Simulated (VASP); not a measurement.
Given:

```xyz
3
Lattice="1.5155 -2.6249 0.0000 1.5155 2.6249 0.0000 0.0000 0.0000 3.2282" Properties=species:S:1:pos:R:3 pbc="T T T"
Ti     0.0000     0.0000     0.0000
B      1.5155     0.8750     1.6141
B      1.5155    -0.8750     1.6141
```

These are PBE GGA, VASP's PBE PAW potentials (set 64) (plane waves; VASP 6.6.1) values and carry that method's errors. Run with 600 eV cut-off, 10×10×10 Γ-centred mesh, first-order Methfessel-Paxton smearing of 0.10 eV, potentials Ti_sv B.

Each row applies one change to this cell, which was relaxed at other settings and keeps the small stress of the first row; at a fixed cut-off the stress holds a Pulay part, so it need not integrate to ΔE exactly. Stress is in GPa, positive when the cell is compressed.

| change | ΔE (meV/atom) | σxx | σyy | σzz | largest shear component, with its sign (GPa) | largest force (eV/Å) |
|---|---|---|---|---|---|---|
| none | 0.0 | 0.22 | 0.22 | -0.11 | 0.00 | 0.000 |
| isotropic strain of +0.5 % | 1.3 | -3.76 | -3.76 | -3.28 | 0.00 | 0.000 |
| isotropic strain of -3.0 % | 61.3 | 29.85 | 29.85 | 23.88 | 0.00 | 0.000 |
| atom 3 (B) moved by -0.050 Å along x | 7.9 | 0.87 | 0.45 | -0.01 | 0.90 | 0.962 |
| uniaxial strain of +4.0 % along y | 24.6 | -2.44 | -22.63 | -3.58 | 0.00 | 0.032 |
| atom 2 (B) moved by 0.025 Å along z | 1.0 | 0.26 | 0.26 | -0.11 | 0.00 | 0.233 |
| isotropic strain of +4.0 % | 86.5 | -25.59 | -25.59 | -20.28 | 0.00 | 0.000 |

Shear strains are not listed.

The compound is TiB2 in the AlB2 type structure.
